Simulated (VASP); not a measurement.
A run of VASP 6.6.1 is set up as follows.

INCAR

```
SYSTEM = Mg2P2O7
  PREC = Accurate
  ENCUT = 520
  EDIFF = 1E-6
  ISMEAR = 0
  SIGMA = 0.1
  LREAL = .False.
  LASPH = .True.
  NELM = 100
  ALGO = Normal
  ISIF = 2
  LWAVE = .False.
  LCHARG = .True.
  GGA = PE
  LELF = .True.
  LVHAR = .True.
  NBANDS = 39
```

The input KPOINTS:

```
Automatic mesh
0
Gamma
  3 3 1
  0 0 0
```

POSCAR

```
Mg2P2O7
1.0
   -4.7025160000      0.0000000000      0.0000000000
   -0.8759530000      5.3078160000      0.0000000000
    0.0000000000      0.0000000000    -19.5031651700
O Mg P
7 2 2
Direct
    0.9352478232      0.0229397553      0.5951752482
    0.6106723701      0.0954268196      0.4920196843
    0.2765455162      0.3461992654      0.6208122663
    0.0205427697      0.2456950279      0.4078766754
    0.6698890741      0.6336046690      0.5474244861
    0.0498378923      0.7796828300      0.4816174753
    0.5223531488      0.5586440826      0.3933748242
    0.3949057748      0.4481236727      0.5275160765
    0.3407332635      0.9266140725      0.4517330440
    0.8138448975      0.8805887393      0.5363914051
    0.8957232839      0.5058820803      0.3837140333
```

Potentials or basis: VASP PAW PBE potentials, release 64 (O, Mg, P).

Launch:

```bash
$ cat potpaw_PBE.64/O/POTCAR potpaw_PBE.64/Mg/POTCAR potpaw_PBE.64/P/POTCAR > POTCAR
$ mpirun -np 1 vasp_std > vasp.out
```

Problem. What does it give for the band gap on the k mesh?

Solution. None (metal or under the smearing width).

Problem. Predict the largest force.

Solution. 4.226 eV/Å.

Forces in eV/Å, atoms in the order of the input:
```
O    0.449 -1.109  0.286
O    0.326 -0.428 -1.119
O    0.270 -0.161  0.560
O   -0.843 -0.560 -0.311
O   -2.039  3.699 -0.104
O    0.313 -1.981 -0.922
O   -3.715  0.452 -0.615
Mg   1.051 -1.513 -0.102
Mg  -0.501  0.489  2.923
P    0.724  0.434 -0.631
P    3.965  0.679  0.037
```

Caveat: the k mesh is coarse (spacing up to 0.45 Å⁻¹), so the values aren't converged.

Cost: the PBE single point behind this (11 atoms in its input) needed 2.4 min of wall time on one MPI rank of Intel Xeon 6975P-C (Granite Rapids). The host was shared, so the time is rough.
